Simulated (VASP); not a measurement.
Computed with r2SCAN meta-GGA, VASP's PBE PAW potentials (set 64) (plane waves; VASP). For the first row: Numerical set-up: 520 eV cut-off, 7×7×7 Γ-centred mesh, Gaussian smearing of 0.050 eV, potentials Te Pb_d.

| system | energy (eV/atom) |
|---|---|
| PbTe (rock salt) | -41.3534 |
| Te atom | -23.1488 |
| Pb atom | -53.4663 |

Atoms are spin-polarised in a large box without symmetry, with the spin fixed by Hund's rule, and may not be in the lowest state of each functional; no zero-point energy is added.  Spin-orbit coupling is left out, which shifts such energies by up to tenths of an eV for the heavy elements here.

### Question
What is the cohesive energy per atom of PbTe?

### Answer
The references average (1×(-23.1488) + 1×(-53.4663))/2 = -38.3075 eV, so the cohesive energy is -38.3075 − (-41.3534) = 3.046 eV/atom. Measured: 2.410 eV/atom at 0 K (as given by CRC Handbook of Chemistry and Physics, Standard Thermodynamic Properties of Chemical Substances; atomisation enthalpy at 298 K (2.397) less the gas atoms' H298-H0 (0.064; 5/2 kT for Te), plus the solid's thermal (0.066) and zero-point (0.012) energy from a Debye model with theta = 125 K fitted to S(298) = 110 J/(mol K); atoms in their measured spin-orbit ground levels; the uncertainty is an estimate of this correction alone).
